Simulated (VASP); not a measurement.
These are PBEsol GGA, VASP's PBE PAW potentials (set 64) (plane waves; VASP 6.6.1) values and carry that method's errors.

VASP input:

**INCAR**
```
ALGO = Normal
SIGMA = 0.05   ! width (eV)
IDIPOL = 3
LASPH = T
LMAXMIX = 4
LCHARG = F
LORBIT = 11
ISMEAR = 0
LREAL = Auto   ! projection in real space or not
LDIPOL = T
LVHAR = T
SYSTEM = ZnS(110) slab
NELMIN = 4
PREC = Normal
LWAVE = F
EDIFF = 1E-6   ! SCF stop (eV)
NELM = 100   ! most electronic steps
GGA = PS   ! PBEsol
ENCUT = 400   ! plane-wave cut-off (eV)
DIPOL = 0.5 0.5 0.5
```

**KPOINTS**
```
K-points
0
gamma
  3 4 1
```

### POSCAR
```
ZnS(110) slab
1
    6.5604834860     0.0000000000     0.0000000000
    0.0000000000     6.2083290833     0.0000000000
    0.0000000000     0.0000000000    24.3423979717
Zn S
10 10
Direct
  0.1159929954   0.0315421504   0.3624560862
  0.8840070046   0.5315421504   0.3624560862
  0.6700125636   0.9874770506   0.4197905200
  0.3299874364   0.4874770506   0.4197905200
  0.1693384549   0.9919674449   0.5000000000
  0.8306615451   0.4919674449   0.5000000000
  0.6700125636   0.9874770506   0.5802094800
  0.3299874364   0.4874770506   0.5802094800
  0.1159929954   0.0315421504   0.6375439138
  0.8840070046   0.5315421504   0.6375439138
  0.1786101346   0.3734048195   0.3397952595
  0.8213898654   0.8734048195   0.3397952595
  0.6655905291   0.3652020606   0.4220251218
  0.3344094709   0.8652020606   0.4220251218
  0.1676902902   0.3677803927   0.5000000000
  0.8323097098   0.8677803927   0.5000000000
  0.6655905291   0.3652020606   0.5779748782
  0.3344094709   0.8652020606   0.5779748782
  0.1786101346   0.3734048195   0.6602047405
  0.8213898654   0.8734048195   0.6602047405
```

POTCAR, in this order: Zn S (PBE.64 set). Program: vasp_std. Read from the step before: WAVECAR.

What VASP printed:

**OSZICAR**
```
       N       E                     dE             d eps       ncg     rms          rms(c)
DAV:   1    -0.733886039114E+02   -0.73389E+02   -0.27526E-05  1624   0.810E-02    0.135E-02
DAV:   2    -0.733886027669E+02    0.11445E-05   -0.13275E-05  1576   0.635E-02    0.755E-03
DAV:   3    -0.733886025525E+02    0.21434E-06   -0.35978E-06  1112   0.991E-03    0.468E-03
DAV:   4    -0.733886025469E+02    0.56025E-08   -0.10459E-06   772   0.795E-03
   1 F= -.73388603E+02 E0= -.73388603E+02  d E =-.467356E-16
```

### OUTCAR
```
------------------------ aborting loop because EDIFF is reached ----------------------------------------
  FORCE on cell =-STRESS in cart. coord.  units (eV):
  Direction    XX          YY          ZZ          XY          YZ          ZX
  --------------------------------------------------------------------------------------
  Total       -1.0224729     -0.9175332     -0.2709531      0.0000000      0.0000000      0.0000000
  in kB       -1.6522984     -1.4827175     -0.4378555      0.0000000      0.0000000      0.0000000
  external PRESSURE =      -1.1909571 kB  Pullay stress =       0.0000000 kB
  volume of cell :      991.46
      direct lattice vectors                 reciprocal lattice vectors
     6.560483486  0.000000000  0.000000000     0.152427790  0.000000000  0.000000000
     0.000000000  6.208329083  0.000000000     0.000000000  0.161073936  0.000000000
     0.000000000  0.000000000 24.342397972     0.000000000  0.000000000  0.041080587
 POSITION                                       TOTAL-FORCE (eV/Angst)
 -----------------------------------------------------------------------------------
      0.76097      0.19582      8.82305        -0.039213      0.011223      0.014195
      5.79951      3.29999      8.82305         0.039213      0.011223      0.014195
      4.39561      6.13058     10.21871         0.029150      0.000330      0.009218
      2.16488      3.02642     10.21871        -0.029150      0.000330      0.009218
      1.11094      6.15846     12.17120        -0.019937     -0.024562      0.000000
      5.44954      3.05430     12.17120         0.019937     -0.024562      0.000000
      4.39561      6.13058     14.12369         0.029150      0.000330     -0.009218
      2.16488      3.02642     14.12369        -0.029150      0.000330     -0.009218
      0.76097      0.19582     15.51935        -0.039213      0.011223     -0.014195
      5.79951      3.29999     15.51935         0.039213      0.011223     -0.014195
      1.17177      2.31822      8.27143         0.015271      0.001549     -0.032491
      5.38871      5.42238      8.27143        -0.015271      0.001549     -0.032491
      4.36660      2.26729     10.27310         0.002174      0.005358      0.009818
      2.19389      5.37146     10.27310        -0.002174      0.005358      0.009818
      1.10013      2.28330     12.17120         0.006070     -0.012357      0.000000
      5.46035      5.38747     12.17120        -0.006070     -0.012357      0.000000
      4.36660      2.26729     14.06929         0.002174      0.005358     -0.009818
      2.19389      5.37146     14.06929        -0.002174      0.005358     -0.009818
      1.17177      2.31822     16.07097         0.015271      0.001549      0.032491
      5.38871      5.42238     16.07097        -0.015271      0.001549      0.032491
 -----------------------------------------------------------------------------------
    total drift:                                0.000000     -0.068500      0.000245
  FREE ENERGIE OF THE ION-ELECTRON SYSTEM (eV)
  ---------------------------------------------------
  free  energy   TOTEN  =       -73.3886025469 eV

  energy  without entropy=      -73.3886025469  energy(sigma->0) =      -73.38860255

 total charge

# of ion       s       p       d       tot
------------------------------------------
    1        0.579   0.472   9.791  10.841
    2        0.579   0.472   9.791  10.841
    3        0.530   0.497   9.799  10.826
    4        0.530   0.497   9.799  10.826
    5        0.530   0.500   9.798  10.827
    6        0.530   0.500   9.798  10.827
    7        0.530   0.497   9.799  10.826
    8        0.530   0.497   9.799  10.826
    9        0.579   0.472   9.791  10.841
   10        0.579   0.472   9.791  10.841
   11        1.327   2.385   0.000   3.712
   12        1.327   2.385   0.000   3.712
   13        1.310   2.418   0.000   3.728
   14        1.310   2.418   0.000   3.728
   15        1.310   2.410   0.000   3.721
   16        1.310   2.410   0.000   3.721
   17        1.310   2.418   0.000   3.728
   18        1.310   2.418   0.000   3.728
   19        1.327   2.385   0.000   3.712
   20        1.327   2.385   0.000   3.712
--------------------------------------------------
tot         18.661  28.906  97.956 145.523
```
(Selected blocks of OUTCAR.)

This is a single-point run at fixed atoms, and its electronic loop converged. The geometry is not fully relaxed: forces of up to 0.04 eV/Å remain.

The cell is a thin slab with vacuum, built from ZnS (wurtzite, the high-temperature form): (110) face.
